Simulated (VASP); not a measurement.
# A VASP study of BeSi2 (PBE): structure first, properties next, part 2 of 3

Wanted: the relaxed cell of BeSi2 and its properties. The cell is invented: it takes the structure of COD entry 1522125, SrC2 (space group 139 there), with all of its atoms replaced by other elements, volume scaled by an estimate. It may not be a known or stable phase. Left out of this account: at least 1 further run (elastic: elastic constants of a metal on too coarse a mesh).

VASP 6.6.1; PBE; plane waves and PAW (Si, Be); invented cell.

So far. Step 2 (Rough relaxation of the start cell): It ends with a largest force of 0.022 eV/Å and a pressure of 0.05 GPa. The relaxed cell has a = 3.267, c = 7.108 Å (conventional setting).

## 3. Relaxing cell and atoms (PBE)

Properties are meant for the cell that this level of theory prefers, so cell and atoms are relaxed first (ISIF = 3) until forces and stress are small; EDIFFG sets the threshold.

The input, INCAR:

```
SYSTEM = BeSi2
PREC = Accurate
ENCUT = 400
EDIFF = 1E-06
NELM = 100
ISMEAR = 0
SIGMA = 0.05
LREAL = .FALSE.
ALGO = Normal
GGA = PE
NBANDS = 11
LORBIT = 11
LWAVE = .FALSE.
LCHARG = .FALSE.
IBRION = 2
NSW = 60
ISIF = 3
EDIFFG = -0.01
```

The input, POSCAR:

```
BeSi2
1.0
   -1.6334683953      1.6334683953      3.5537678186
    1.6334683953     -1.6334683953      3.5537678186
    1.6334683953      1.6334683953     -3.5537678186
Si Be
2 1
Direct
    0.6747599658      0.6747599658      0.0000000000
    0.3252400342      0.3252400342      0.0000000000
    0.0000000000      0.0000000000      0.0000000000
```

The input, KPOINTS:

```
Automatic mesh
0
Gamma
11 11 11
0 0 0
```

The projector-augmented-wave data sets are Si and Be (PBE family, release 64).

Started as:

```sh
$ mpirun -np 1 vasp_std
```

What it wrote:

```text
[banner, memory and clock lines left out]
running    1 mpi-ranks, on    1 nodes
 distrk:  each k-point on    1 cores,    1 groups
 distr:  one band on    1 cores,    1 groups

 POSCAR found type information on POSCAR SiBe
 POSCAR found :  2 types and       3 ions
 LDA part: xc-table for (Slater+PW92), standard interpolation
 POSCAR, INCAR and KPOINTS ok, starting setup
 FFT: planning ... GRIDC
 FFT: planning ... GRID_SOFT
 FFT: planning ... GRID
 WAVECAR not read
 entering main loop
       N       E                     dE             d eps       ncg     rms          rms(c)
DAV:   1     0.628669101142E+01    0.62867E+01   -0.37431E+03  2772   0.623E+02
DAV:   2    -0.126972409230E+02   -0.18984E+02   -0.18195E+02  3603   0.968E+01
DAV:   3    -0.133332706196E+02   -0.63603E+00   -0.62544E+00  3808   0.152E+01
DAV:   4    -0.133372675189E+02   -0.39969E-02   -0.39952E-02  3487   0.146E+00
DAV:   5    -0.133373021322E+02   -0.34613E-04   -0.34611E-04  3602   0.121E-01    0.463E+00
DAV:   6    -0.132781909174E+02    0.59111E-01   -0.46764E-02  3375   0.108E+00    0.263E+00
DAV:   7    -0.132569222421E+02    0.21269E-01   -0.43661E-02  3535   0.107E+00    0.251E-01
DAV:   8    -0.132561626044E+02    0.75964E-03   -0.40949E-03  3272   0.393E-01    0.118E-01
DAV:   9    -0.132560972630E+02    0.65341E-04   -0.14745E-04  3528   0.818E-02    0.704E-02
DAV:  10    -0.132560972659E+02   -0.29581E-08   -0.28276E-06  3470   0.126E-02
   1 F= -.13256097E+02 E0= -.13255380E+02  d E =-.132561E+02
 curvature:   0.00 expect dE= 0.000E+00 dE for cont linesearch  0.000E+00
 trial: gam= 0.00000 g(F)=  0.987E-02 g(S)=  0.536E-02 ort = 0.000E+00 (trialstep = 0.100E+01)
 search vector abs. value=  0.152E-01
 bond charge predicted
       N       E                     dE             d eps       ncg     rms          rms(c)
DAV:   1    -0.132670223723E+02   -0.10925E-01   -0.16637E-01  3115   0.228E+00    0.168E-01
DAV:   2    -0.132668296103E+02    0.19276E-03   -0.45156E-03  3475   0.480E-01    0.978E-02
DAV:   3    -0.132666208701E+02    0.20874E-03   -0.38439E-04  3310   0.107E-01    0.218E-02
DAV:   4    -0.132666140316E+02    0.68385E-05   -0.25695E-05  3442   0.328E-02    0.758E-03
DAV:   5    -0.132666130584E+02    0.97319E-06   -0.23252E-06  2800   0.880E-03
   2 F= -.13266613E+02 E0= -.13265794E+02  d E =-.105158E-01
[...]
3 F= -.13268498E+02 E0= -.13267542E+02  d E =-.124007E-01
[...]
4 F= -.13267915E+02 E0= -.13267143E+02  d E =-.118175E-01
[...]
5 F= -.13269028E+02 E0= -.13268303E+02  d E =-.129303E-01
[...]
6 F= -.13270800E+02 E0= -.13270090E+02  d E =-.177272E-02
[...]
7 F= -.13270910E+02 E0= -.13270214E+02  d E =-.188285E-02
[...]
8 F= -.13270910E+02 E0= -.13270215E+02  d E =-.188252E-02
 curvature:  -0.60 expect dE=-0.297E-04 dE for cont linesearch -0.172E-06
 ZBRENT: accuracy reached
 trial: gam=-0.03622 g(F)=  0.704E-06 g(S)=  0.486E-04 ort = 0.373E-04 (trialstep = 0.114E+01)
 search vector abs. value=  0.530E-04
 bond charge predicted
       N       E                     dE             d eps       ncg     rms          rms(c)
DAV:   1    -0.132709582786E+02   -0.47891E-04   -0.76388E-04  3260   0.151E-01    0.183E-02
DAV:   2    -0.132709488360E+02    0.94425E-05   -0.31673E-05  3343   0.352E-02    0.977E-03
DAV:   3    -0.132709460674E+02    0.27686E-05   -0.70621E-06  3453   0.138E-02    0.286E-03
DAV:   4    -0.132709460073E+02    0.60134E-07   -0.86161E-07  1668   0.588E-03
   9 F= -.13270946E+02 E0= -.13270255E+02  d E =-.359152E-04
 trial-energy change:   -0.000036  1 .order   -0.000035   -0.000054   -0.000016
 step:   1.6198(harm=  1.6198)  dis= 0.00056  next Energy=   -13.270949 (dE=-0.389E-04)
 reached required accuracy - stopping structural energy minimisation
```

Elapsed: 63 s, on 1 MPI rank of AMD EPYC 9R45, shared host; peak memory 0.14 GiB.

Parts of OUTCAR (step 3):

```text
  LATTYP: Found a body centered tetragonal cell.
 ALAT       =     3.2669367906
 C/A-ratio  =     2.1755963132

The static configuration has the point symmetry D_4h.

 Found    126 irreducible k-points:

   k-points           NKPTS =    126   k-points in BZ     NKDIM =    126   number of bands    NBANDS=     11

   dimension x,y,z NGX =    28 NGY =   28 NGZ =   28
   dimension x,y,z NGXF=    56 NGYF=   56 NGZF=   56

   ENCUT  =  400.0 eV  29.40 Ry    5.42 a.u.   6.91  6.91  6.91*2*pi/ulx,y,z

   NELECT =      10.0000    total number of electrons

 E-fermi :   9.2509

 k-point     1 :       0.0000    0.0000    0.0000
  band No.  band energies     occupation
      1      -4.6651      2.00000
      2       5.7845      2.00000
      3       5.9026      2.00000
      4       9.3539      0.00360
      5       9.3539      0.00360
      6      10.5038      0.00000
      7      10.5038      0.00000
      8      10.7936      0.00000
    ...

 k-point     2 :       0.0909    0.0000   -0.0000
  band No.  band energies     occupation
      1      -4.5354      2.00000
      2       5.0617      2.00000
      3       6.6635      2.00000
      4       8.0033      2.00000
      5       9.3088      0.10159
      6       9.9198      0.00000
      7      10.8037      0.00000
      8      11.5584      0.00000
      9      13.8552      0.00000
    ...

  Total       -0.0005748     -0.0005748     -0.0194380      0.0000000     -0.0000000      0.0000000
  in kB       -0.0244591     -0.0244591     -0.8271953      0.0000000     -0.0000000      0.0000000
  external PRESSURE =      -0.2920378 kB  Pullay stress =       0.0000000 kB

  energy-cutoff  :      400.00
  volume of cell :       37.65
      direct lattice vectors                 reciprocal lattice vectors
    -1.617713787  1.617713787  3.596586503     0.000000000  0.309078160  0.139020707
     1.617713787 -1.617713787  3.596586503     0.309078160  0.000000000  0.139020707
     1.617713787  1.617713787 -3.596586503     0.309078160  0.309078160  0.000000000

 POSITION                                       TOTAL-FORCE (eV/Angst)
 -----------------------------------------------------------------------------------
      0.00000      0.00000      4.81851         0.000000      0.000000      0.000689
      0.00000      0.00000      2.37466        -0.000000     -0.000000     -0.000689
      0.00000      0.00000      0.00000        -0.000000     -0.000000     -0.000000
 -----------------------------------------------------------------------------------
    total drift:                                0.000000     -0.000000      0.000000

  FREE ENERGIE OF THE ION-ELECTRON SYSTEM (eV)
  ---------------------------------------------------
  free  energy   TOTEN  =       -13.2709460073 eV

  energy  without entropy=      -13.2695633310  energy(sigma->0) =      -13.27025467

 total charge
# of ion       s       p       d       tot
------------------------------------------
    1        0.786   0.808   0.000   1.594
    2        0.786   0.808   0.000   1.594
    3        0.387   0.545   0.000   0.932
--------------------------------------------------
tot          1.959   2.161   0.000   4.120

[... 2 parts as in an earlier step ...]

[... 7 further parts left out ...]
```

Relaxation path:

| step | energy less that of the first step (eV) | largest force (eV/Å) | pressure (GPa) | volume (Å³) |
| --- | --- | --- | --- | --- |
| 1 | 0.0000 | 0.3198 | 0.21 | 37.93 |
| 2 | -0.0105 | 0.1604 | -0.50 | 38.02 |
| 3 | -0.0124 | 0.0936 | -0.87 | 38.06 |
| 4 | -0.0118 | 0.0359 | -1.46 | 38.15 |
| 5 | -0.0129 | 0.0406 | -1.15 | 38.10 |
| 6 | -0.0147 | 0.0148 | 0.25 | 37.53 |
| 7 | -0.0148 | 0.0037 | -0.03 | 37.64 |
| 8 | -0.0148 | 0.0027 | -0.04 | 37.65 |
| 9 | -0.0148 | 0.0007 | -0.03 | 37.65 |

```
conventional cell, symmetrised  before  after  change
                         a (Å)   3.267  3.235  -1.0 %
                         b (Å)   3.267  3.235  -1.0 %
                         c (Å)   7.108  7.193  +1.2 %
              volume (Å³/atom)   12.64  12.55  -0.7 %
```

The atoms that moved most (Å, as changes of fractional coordinates times the final cell):

```csv
atom,dx,dy,dz,length
Si2,0.000,0.000,0.035,0.035
Si1,0.000,0.000,-0.035,0.035
```

Final coordinates:

```cif
data_structure
_symmetry_space_group_name_H-M 'P 1'
_symmetry_Int_Tables_number 1
_cell_length_a 4.2626
_cell_length_b 4.2626
_cell_length_c 4.2626
_cell_angle_alpha 135.392
_cell_angle_beta 135.392
_cell_angle_gamma 64.921
_cell_volume 37.65
loop_
_atom_site_label
_atom_site_type_symbol
_atom_site_fract_x
_atom_site_fract_y
_atom_site_fract_z
_atom_site_occupancy
Si1 Si 0.66987 0.66987 0.00000 1
Si2 Si 0.33013 0.33013 0.00000 1
Be3 Be 0.00000 0.00000 0.00000 1
```

Numbers from this step:

```
irreducible k-points            : 126
Fermi energy                    : 9.251 eV
pressure                        : -0.02920 GPa
SCF cycles over all ionic steps : 45
```

It ends with a largest force of 0.001 eV/Å and a pressure of -0.03 GPa.

## 4. Density, ELF and potential (PBE)

A single point on the relaxed cell gives a clean self-consistent state, with density, ELF and potential written out.

INCAR, as its differences from that of step 3:

```diff
@@ -13,6 +13,5 @@
 LWAVE = .FALSE.
-LCHARG = .FALSE.
-IBRION = 2
-NSW = 60
-ISIF = 3
-EDIFFG = -0.01
+LCHARG = .TRUE.
+ISIF = 2
+LELF = .TRUE.
+LVHAR = .TRUE.
```

The input, POSCAR:

```
BeSi2
1.0
   -1.6177137873      1.6177137873      3.5965865026
    1.6177137873     -1.6177137873      3.5965865026
    1.6177137873      1.6177137873     -3.5965865026
Si Be
2 1
Direct
    0.6698730039      0.6698730039      0.0000000000
    0.3301269961      0.3301269961      0.0000000000
    0.0000000000      0.0000000000      0.0000000000
```

KPOINTS is that of step 3.

Started as:

```sh
$ mpirun -np 1 vasp_std
```

What it wrote:

```text
[... set-up lines as in an earlier step ...]
 entering main loop
       N       E                     dE             d eps       ncg     rms          rms(c)
DAV:   1     0.592900298812E+01    0.59290E+01   -0.37878E+03  2772   0.624E+02
DAV:   2    -0.127342023676E+02   -0.18663E+02   -0.17833E+02  3559   0.957E+01
DAV:   3    -0.133383549301E+02   -0.60415E+00   -0.59170E+00  3894   0.152E+01
DAV:   4    -0.133417230868E+02   -0.33682E-02   -0.33667E-02  3535   0.134E+00
DAV:   5    -0.133417490354E+02   -0.25949E-04   -0.25946E-04  3612   0.108E-01    0.459E+00
DAV:   6    -0.132917265325E+02    0.50023E-01   -0.33610E-02  3438   0.920E-01    0.258E+00
DAV:   7    -0.132715188866E+02    0.20208E-01   -0.30664E-02  3532   0.905E-01    0.215E-01
DAV:   8    -0.132708774839E+02    0.64140E-03   -0.22534E-03  3313   0.287E-01    0.788E-02
DAV:   9    -0.132708394497E+02    0.38034E-04   -0.82548E-05  3580   0.625E-02    0.496E-02
DAV:  10    -0.132708379121E+02    0.15376E-05   -0.46512E-06  3355   0.127E-02    0.137E-02
DAV:  11    -0.132708378463E+02    0.65749E-07   -0.52754E-07  2018   0.402E-03
   1 F= -.13270838E+02 E0= -.13270146E+02  d E =-.138276E-02
```

The job ended after 16 s (1 MPI rank; peak memory 0.14 GiB).

From OUTCAR (step 4):

```text
  LATTYP: Found a body centered tetragonal cell.
 ALAT       =     3.2354275746
 C/A-ratio  =     2.2232526735

The static configuration has the point symmetry D_4h.

 Found    126 irreducible k-points:

   ENCUT  =  400.0 eV  29.40 Ry    5.42 a.u.   6.95  6.95  6.95*2*pi/ulx,y,z

   NELECT =      10.0000    total number of electrons

 E-fermi :   9.2510

 k-point     1 :       0.0000    0.0000    0.0000
  band No.  band energies     occupation
      1      -4.6650      2.00000
      2       5.7846      2.00000
      3       5.9026      2.00000
      4       9.3539      0.00359
      5       9.3539      0.00359
      6      10.5037      0.00000
      7      10.5037      0.00000
      8      10.7936      0.00000
    ...

 k-point     2 :       0.0909    0.0000    0.0000
  band No.  band energies     occupation
      1      -4.5354      2.00000
      2       5.0617      2.00000
      3       6.6635      2.00000
      4       8.0034      2.00000
      5       9.3089      0.10152
      6       9.9198      0.00000
      7      10.8037      0.00000
      8      11.5585      0.00000
      9      13.8555      0.00000
    ...

  Total       -0.0018064     -0.0018064     -0.0190220      0.0000000      0.0000000      0.0000000
  in kB       -0.0768734     -0.0768734     -0.8094932      0.0000000      0.0000000      0.0000000
  external PRESSURE =      -0.3210800 kB  Pullay stress =       0.0000000 kB

 POSITION                                       TOTAL-FORCE (eV/Angst)
 -----------------------------------------------------------------------------------
      0.00000      0.00000      4.81851         0.000000      0.000000      0.000729
      0.00000      0.00000      2.37466        -0.000000     -0.000000     -0.000729
      0.00000      0.00000      0.00000        -0.000000     -0.000000      0.000000
 -----------------------------------------------------------------------------------
    total drift:                               -0.000000     -0.000000      0.000000

  FREE ENERGIE OF THE ION-ELECTRON SYSTEM (eV)
  ---------------------------------------------------
  free  energy   TOTEN  =       -13.2708378463 eV

  energy  without entropy=      -13.2694550905  energy(sigma->0) =      -13.27014647

[... 5 parts as in an earlier step ...]

[... 7 further parts left out ...]
```

This step gave:

* SCF cycles: 11
* pressure: -0.03211 GPa

Valence electrons inside each PAW sphere by angular momentum. Sphere charges, by row:

```csv
atom,s (e),p (e),d (e),tot (e)
Si1,0.786,0.808,0,1.594
Si2,0.786,0.808,0,1.594
Be3,0.387,0.545,0,0.932
```

ELF in the ab plane of the cell as run, not the conventional one, at fractional z = 0.000, with atoms of Si and Be within 0.2 Å of it. It is the smooth field of the valence electrons, not physical close to the nuclei.

Ten even steps from '_' (0.01) to '@' (0.73), each cell a mean:
```
____--**##%%@@@@@@@@%%##++::
::::==**##%%@@@@@@@@@@%%##++
**++****##%%@@%%****##@@%%##
##########%%@@##--::==##@@%%
%%%%%%%%##%%@@%%==..::**@@@@
@@@@@@@@@@@@@@@@%%==--**@@@@
@@@@@@@@%%@@@@@@@@%%##%%@@@@
@@@@%%**==##@@@@@@@@@@@@@@@@
%%@@%%==..--##@@@@%%%%%%%%%%
%%%%%%++::..==%%@@##########
##%%@@%%++==**@@@@%%##******
++##%%@@%%%%%%@@@@%%##**==--
..==##%%%%@@@@@@@@%%##++::__
__..++##%%%%@@@@@@%%##**::__
```
Columns run along a (4.3 Å), rows up along b (4.3 Å). Atoms in or near the plane, at fractional coordinates: Si at (0.67, 0.67), Si at (0.33, 0.33), Be at (0.00, 0.00).

Electrostatic potential energy in the ab plane of the cell as run, not the conventional one, at fractional z = 0.000, with atoms of Si and Be within 0.2 Å of it. With pseudopotentials it is smooth inside the atoms' cores, unlike the true potential.

Values in eV, 14 rows by 14 columns, each cell a mean:
```
-35 -38 -20  -5  -1  -2  -4  -6  -6  -4  -3  -4 -14 -33
-28 -28 -15  -5  -2  -3  -7 -17 -23 -18  -9  -5  -6 -14
 -7  -8  -6  -3  -1  -4 -11 -41 -62 -61 -37 -12  -5  -4
 -2  -2  -2  -1  -1  -3 -11 -49 -85 -95 -77 -37  -9  -3
 -1  -1  -2  -2  -1  -2  -7 -37 -79 -99 -95 -61 -18  -4
 -2  -4  -7  -8  -7  -4  -5 -15 -45 -79 -85 -62 -23  -6
 -4  -7 -17 -29 -28 -14  -7  -7 -15 -37 -49 -41 -17  -6
 -4  -9 -35 -67 -77 -56 -25  -7  -5  -7 -11 -11  -7  -4
 -2  -8 -36 -78 -98 -89 -56 -14  -4  -2  -3  -4  -3  -2
 -1  -5 -21 -63 -95 -98 -77 -28  -7  -1  -1  -1  -2  -1
 -4  -3  -8 -30 -63 -78 -67 -29  -8  -2  -1  -3  -5  -5
-13  -6  -4  -8 -21 -36 -35 -17  -7  -2  -2  -6 -15 -20
-35 -22  -6  -3  -5  -8  -9  -7  -4  -1  -2  -8 -28 -38
-28 -35 -13  -4  -1  -2  -4  -4  -2  -1  -2  -7 -28 -35
```
Columns run along a (4.3 Å; values clipped at the 3rd and 97th percentile), rows up along b (4.3 Å). Atoms in or near the plane, at fractional coordinates: Si at (0.67, 0.67), Si at (0.33, 0.33), Be at (0.00, 0.00).

Valence density in the ab plane of the cell as run, not the conventional one, at fractional z = 0.000, with atoms of Si and Be within 0.2 Å of it. It is the smooth field of the valence electrons, not physical close to the nuclei.

Ten even steps from '0' (-0.10 e/Å³) to '9' (0.44 e/Å³), each cell a mean:
```
34566789887665
55556789998776
65556788778976
66656788415887
76666789501798
88888899854798
88999999998899
89965899988888
78951389877777
78971159866666
67897569865556
66789999866555
46678898866554
34667788876653
```
Columns run along a (4.3 Å), rows up along b (4.3 Å). Atoms in or near the plane, at fractional coordinates: Si at (0.67, 0.67), Si at (0.33, 0.33), Be at (0.00, 0.00).

In this run the pressure is -0.03 GPa, small enough to go on; single stress components reach 0.08 GPa.

(Continued in part 3 of 3.)

[Lines on the potential files, build, host, timing and source positions are cut from VASP's logs without a mark.]

[Logs are printed without paths, hosts, clocks, repeated set-up lines and the standing remarks that a program may print on its own settings, such as how far it seeks lower states.]

[Hosts, paths, dates, database ids (printed as entryN), source tags and the programs' standing remarks are cut or masked in the printed files.]

[A measured line is paired with the nearest computed mode of its activity, which favours agreement.]

[In band tables of VASP the shares of atoms and orbitals are scaled to a sum of 1 inside the atoms' spheres.]
